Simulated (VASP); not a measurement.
Level of theory: PBE GGA, VASP's PBE PAW potentials (set 64) (plane waves; VASP 6.6.1).

A VASP calculation is set up with these files.

### POSCAR
```
Pt
1
    0.0000000000     2.0160910000     2.0035670000
    1.9565410000     0.0000000000     2.0035670000
    1.9565410000     2.0160910000     0.0000000000
Pt
1
Direct
  0.0000000000   0.0000000000   0.0000000000
```

### INCAR
```
SYSTEM = Pt
PREC = Normal
ENCUT = 400
EDIFF = 1E-6
NELM = 100
ALGO = Normal
LREAL = .FALSE.
LASPH = .TRUE.
ISMEAR = 1
SIGMA = 0.1
GGA = PE
LMAXMIX = 6
LWAVE = .FALSE.
LCHARG = .FALSE.
ISIF = 2
```

File KPOINTS:
```
Automatic mesh
0
Gamma
14 14 14
0 0 0
```

POTCAR, in this order: Pt (PBE.64 set). Program: vasp_std.

Task: What will the output report for the number of irreducible k-points (NKPTS), number of bands (NBANDS), largest plane-wave count, number of space-group operations, FFT grid (NGX, NGY, NGZ)?

Result: 
```yaml
number of irreducible k-points (NKPTS): 428
number of bands (NBANDS): 9
largest_plane_wave_count: 302
number_of_space_group_operations: 8
FFT grid (NGX, NGY, NGZ): 14 × 14 × 14
```

The crystal is fcc Pt with its cell strained to face-centred orthorhombic (Fmmm), which lowers the symmetry. The cell was not relaxed at this level. The run is one of a series of settings (PREC = Normal against the base run), some of them coarse on purpose.
